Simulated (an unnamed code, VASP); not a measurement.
**TiBi3C in two plane-wave programs**

One calculation is typed for both programs; each brings its own data sets. How far apart do they land? The cell is taken from a series of runs on this material, whose earlier steps may have relaxed, scaled, displaced or heated it; both programs get it as it stands.

Main program and level: unnamed code; plane waves, with VASP 6.6.1 beside it; PBEsol.

## (1) Starting point

The structure is cubic, space group Pm-3m (No. 221). Conventional cell: a = 4.798 Å, b = 4.798 Å, c = 4.798 Å, α = 90.00°, β = 90.00°, γ = 90.00°. Bi has 2 C at 2.40 Å and 8 Bi at 3.39 Å and 4 Ti at 3.39 Å nearest. Ti has 12 Bi at 3.39 Å nearest. Nearest to C lie 6 Bi at 2.40 Å. Farther neighbours are not listed.

## (2) the unnamed code: relaxation of cell and atoms, PBEsol

The unnamed code runs on its PAW soft_1 files.

The relaxed volume is the usual yardstick between codes: in a stiff, nearly cubic crystal its relative difference is about their pressure difference at one cell divided by the bulk modulus.

The input, input.yaml:

```yaml
crystal:
  lattice:
    - [4.798, 0.0, 0.0]
    - [0.0, 4.798, 0.0]
    - [0.0, 0.0, 4.798]
  atoms:
    - { symbol: Bi, position: [0.5, 0.0, 0.5] }
    - { symbol: Bi, position: [0.0, 0.5, 0.5] }
    - { symbol: Bi, position: [0.5, 0.5, 0.0] }
    - { symbol: Ti, position: [0.0, 0.0, 0.0] }
    - { symbol: C, position: [0.5, 0.5, 0.5] }
kpoints:
  mp_grid: { grid: [6, 6, 6] }
scf:
  occupations: { method: fermi_dirac, width: 0.05 }
hamiltonian:
  xc: pbesol
  pseudopotentials: { kind: paw, paw: { folder: soft_1 }, xc_functional: pbe }
relax:
  f_tol: 0.015
  max_steps: 70
  cell: {}
output:
  forces: true
  stress: true
```

Run with:

```bash
> dft run input.yaml --threads 4 --pin off --max-ram 8192MiB --backend cpu --events-out ev --progress --plain --runs-dir out
```

Numbers of over 12 decimals in the logs are rounded to 6 here.

The log of the run:

```text
Engine: dft, aarch64-unknown-linux-gnu
Pseudopotentials: kind: paw
Pseudopotential: Bi, paw, valence charge 15, recommended cutoff 420 eV (normal), soft_1/Bi.paw
Pseudopotential: Ti, paw, valence charge 12, recommended cutoff 420 eV (normal), soft_1/Ti.paw
Pseudopotential: C, paw, valence charge 4, recommended cutoff 420 eV (normal), soft_1/C.paw
Functional definition: PBEsol
  exchange = pbesol_x
  correlation = pbesol_c
Crystal: 5 atoms, lattice volume = 110.454 Å³
Basis set: ecut = 420 eV, 2109 PW (Γ), exchange–correlation on 72×72×72 points (8 copies of the dense FFT grid, shifted against one another)
Bands: 37, of which v1, the nominal top of the filled ones, is band 31 counted from 1 (30 counted from 0)
Symmetry: 48 space group operations
Space group: Pm-3m (ITA 221), of the structure as read, at distance tolerance 4.8e-5 Å
k-points: 20 of 216
Non-local potential: Bi, projectors of the file, l = 0: 2, l = 1: 2, l = 2: 2, l = 3: 1
Non-local potential: Ti, projectors of the file, l = 0: 3, l = 1: 2, l = 2: 3, l = 3: 1
Non-local potential: C, projectors of the file, l = 0: 2, l = 1: 2, l = 2: 1
PAW form: soft (Blöchl's): semilocal exchange-correlation on the pseudo side does not see the compensation charge
PAW frozen core: Bi, regenerated for the run's functional, and the local potential with it (the file was generated under x = pbe(κ = 0.804, μ = 0.219515), c = pbe(β = 0.066725))
PAW frozen core: Ti, regenerated for the run's functional, and the local potential with it (the file was generated under x = pbe(κ = 0.804, μ = 0.219515), c = pbe(β = 0.066725))
PAW frozen core: C, regenerated for the run's functional, and the local potential with it (the file was generated under x = pbe(κ = 0.804, μ = 0.219515), c = pbe(β = 0.066725))
PAW one-centre angular grid: Bi, 590 points (default); XC on 64 Gauss nodes
PAW one-centre angular grid: Ti, 590 points (default); XC on 64 Gauss nodes
PAW one-centre angular grid: C, 110 points (default); XC on 64 Gauss nodes
Initial density: superposition of atomic densities (chi_scale 0.1, normalization cell, long waves kept (reshape's long-wave potential 0.03 eV rms))
Initial wavefunctions: pseudopotential atomic-orbital guess
Functional: x = pbesol(κ = 0.804, μ = 0.123457), c = pbesol(β = 0.046)
SCF iter   1: F=—  HF=-39451.311134 eV  |F-HF|=—  |Δ(HF+E_count)|=         —  Δρ=1.22e-1  dr2=3.53e1  ethr=3.10e-3  ⟨swp⟩=6.7  Hψ=2883  notcnv=0
preconditioner: auto → Kerker (q_TF=auto, 2.471 Å⁻¹)  [metal: Δε(μ)=0.013 eV  Ē_g=15.234 eV  σ=0.050 eV  W_gap=0.06  n_scr=26 (ndim 8)  ℏωp=25.7 eV  f_vac=0.000  D(μ)=10.35/eV (n_scr^D=122)]
SCF iter   2: F=—  HF=-39449.613526 eV  |F-HF|=—  |Δ(HF+E_count)|=    1.70e0  Δρ=6.23e-2  dr2=1.03e1  ethr=3.10e-3  ⟨swp⟩=2.2  Hψ=1091  notcnv=1  defer=1
SCF iter   3: F=—  HF=-39448.864705 eV  |F-HF|=—  |Δ(HF+E_count)|=   7.49e-1  Δρ=1.33e-2  dr2=5.30e-1  ethr=3.10e-3  ⟨swp⟩=2.0  Hψ=1019  notcnv=0  defer=1
SCF iter   4: F=—  HF=-39448.822329 eV  |F-HF|=—  |Δ(HF+E_count)|=   4.24e-2  Δρ=2.54e-3  dr2=1.54e-2  ethr=8.70e-4  ⟨swp⟩=1.7  Hψ=900  notcnv=0
SCF iter   5: F=—  HF=-39448.820746 eV  |F-HF|=—  |Δ(HF+E_count)|=   1.58e-3  Δρ=4.35e-4  dr2=3.20e-4  ethr=2.53e-5  ⟨swp⟩=1.9  Hψ=844  notcnv=0
SCF iter   6: F=—  HF=-39448.820690 eV  |F-HF|=—  |Δ(HF+E_count)|=   5.54e-5  Δρ=1.04e-4  dr2=1.55e-5  ethr=5.24e-7  ⟨swp⟩=3.0  Hψ=1363  notcnv=0
SCF iter   7: F=—  HF=-39448.820685 eV  |F-HF|=—  |Δ(HF+E_count)|=   5.61e-6  Δρ=4.09e-5  dr2=2.64e-6  ethr=2.55e-8  ⟨swp⟩=2.0  Hψ=1171  notcnv=0
SCF iter   8: F=—  HF=-39448.820684 eV  |F-HF|=—  |Δ(HF+E_count)|=   3.86e-7  Δρ=1.05e-5  dr2=1.57e-7  ethr=4.33e-9  ⟨swp⟩=2.0  Hψ=1261  notcnv=0
SCF iter   9: F=-39448.820684 eV  HF=-39448.820684 eV  |F-HF|=4.67e-9  |Δ(HF+E_count)|=   6.29e-9  Δρ=2.30e-6  dr2=7.72e-9  ethr=1.64e-10  ⟨swp⟩=4.0  Hψ=2258  notcnv=0
SCF 1 converged in 9 iterations: F = -39448.820684 eV  dr2 = 7.72e-9
  greatest PAW one-centre occupation: 0.999 electrons in one spin orbital (limit 2), on the Ti atom at site 3 (counted from 0), in its partial waves of l = 0
relax step   1: F+E_penalty+E_count = -39448.82068447 eV  Δ(F+E_penalty+E_count) = +0.000e0 eV  max|allowed force component| = 2.424e-29 eV/Å  Δτ_max = 0.0000 Å  P = +2.933 GPa  Ω = 110.454 Å³  (9 SCF iters, dr2 threshold 1.00e-7 eV, accepted)
[...]
relax step   2: F+E_penalty+E_count = -39448.82549526 eV  Δ(F+E_penalty+E_count) = -4.811e-3 eV  max|allowed force component| = 8.599e-30 eV/Å  Δτ_max = 0.0000 Å  P = -2.335 GPa  Ω = 118.032 Å³  energy of the carried Pulay correction = -1.811e-3 eV  (7 SCF iters, dr2 threshold 5.00e-7 eV, accepted)
[...]
relax step   3: F+E_penalty+E_count = -39448.85397564 eV  Δ(F+E_penalty+E_count) = -2.848e-2 eV  max|allowed force component| = 1.239e-29 eV/Å  Δτ_max = 0.0000 Å  P = -0.149 GPa  Ω = 114.549 Å³  energy of the carried Pulay correction = -9.937e-4 eV  (6 SCF iters, dr2 threshold 5.00e-7 eV, accepted)
[...]
relax step   4: F+E_penalty+E_count = -39448.85412799 eV  Δ(F+E_penalty+E_count) = -1.523e-4 eV  max|allowed force component| = 3.734e-30 eV/Å  Δτ_max = 0.0000 Å  P = -0.004 GPa  Ω = 114.336 Å³  energy of the carried Pulay correction = -9.429e-4 eV  (6 SCF iters, dr2 threshold 5.56e-8 eV, accepted)
[...]
relax step   5: F+E_penalty+E_count = -39448.85514017 eV  Δ(F+E_penalty+E_count) = -1.012e-3 eV  max|allowed force component| = 1.120e-29 eV/Å  Δτ_max = 0.0000 Å  P = +0.005 GPa  Ω = 114.336 Å³  stress off target by 5.05e-3 GPa  SCF on the basis re-selected at this cell (its energy is not comparable with the rows above)  (9 SCF iters)
basis re-selected at this cell: Δ(F+E_penalty+E_count) = -1.012e-3 eV, ΔP = +0.009 GPa vs the last step (what re-selecting the basis moved, of the pressure what is left beyond the Pulay correction that the steps carried, after the strain that the cell walked since its last selection, with what the two solves' SCF thresholds leave and, on support functions, any second-order correction that the steps lacked; it is no m [...]
SCF converged after 9 iterations
Free energy (F): -39448.855140 eV
Harris-Foulkes:  -39448.855140 eV  (|F-HF|=7.28e-12)
Internal energy: -39448.818742 eV  (E = F + TS)
E sigma→0 (E₀):  -39448.836941 eV
Entropy (-TS):   -0.036398 eV (-7.280 meV/atom)
Fermi energy:    12.274917 eV
--- Per-component energies (eV) ---
  E_band       = -370.398608
  E_kinetic    = 1124.189180
  E_local      = -4568.799136  (includes V_loc(G=0)·N_el)
  E_nonlocal   = 1321.303570
  E_hartree    = 1706.513147
  E_xc         = -611.343236
  E_vxc        = -593.227516  (∫ρ·V_xc dr)
  E_paw        = -32641.466470  (= ΣΔE_a)
  E_vpaw       = -1066.891549  (= ΣTr[D̂ρ^β])
  E_aug_tail   = 0.000551  (compensation charges beyond the density's cutoff)
  E_ewald      = -5779.646216
  E_core_change = 0.429868  (= ΣΔE_core)
  E_smearing   = -0.036398  (= −TS)
  E_closure    = -0.000000  (closes the sum)
  Σ components = -39448.855140   (vs F -39448.855140, Δ=0.00e0)
--- Forces (eV/Å), atoms counted from 1 ---
  atom   1  Bi     0.00000000     0.00000000     0.00000000
  atom   2  Bi     0.00000000     0.00000000     0.00000000
  atom   3  Bi     0.00000000    -0.00000000    -0.00000000
  atom   4  Ti    -0.00000000    -0.00000000     0.00000000
  atom   5  C     -0.00000000     0.00000000     0.00000000
  max |Σ_I F_I| component: 8.55e-30 eV/Å
--- Stress (GPa, compression-positive) ---
        0.005053      -0.000000       0.000000
       -0.000000       0.005053      -0.000000
        0.000000      -0.000000       0.005053
  P = ⅓ Tr σ = 0.0051 GPa (0.051 kbar)
--- Relaxed structure (4 steps of the walk, 4 accepted, 1 SCFs on fresh bases) ---
  F+E_penalty+E_count = -39448.85514017 eV   max|allowed force component| = 1.120e-29 eV/Å   (the final SCF, on the basis selected at the relaxed cell)
  cell:  # Å, volume = 114.3359 Å³
    - [4.853566, 0, 0]
    - [0, 4.853566, 0.0]
    - [0, 0.0, 4.853566]
  atoms:
    - { symbol: Bi, position: [0.5, 0, 0.5] }
    - { symbol: Bi, position: [0, 0.5, 0.5] }
    - { symbol: Bi, position: [0.5, 0.5, 0] }
    - { symbol: Ti, position: [0, 0, 0] }
    - { symbol: C, position: [0.5, 0.5, 0.5] }
```

Elapsed: 6 s, on 4 threads of Arm Neoverse V2, shared host; peak memory 0.47 GiB.

The column dr2 measures how far the density is from self-consistency, as an energy; F and HF (Harris–Foulkes) agree once it is small.

[end of part 1 of 2]

[Lines on the potential files, build, host, timing and source positions are cut from VASP's logs without a mark.]

[Logs are printed without paths, hosts, clocks, repeated set-up lines and the standing remarks that a program may print on its own settings, such as how far it seeks lower states.]

[Hosts, paths, dates, database ids (printed as entryN), source tags and the programs' standing remarks are cut or masked in the printed files.]

[VASP runs that did not converge can be left out without a line of their own.]
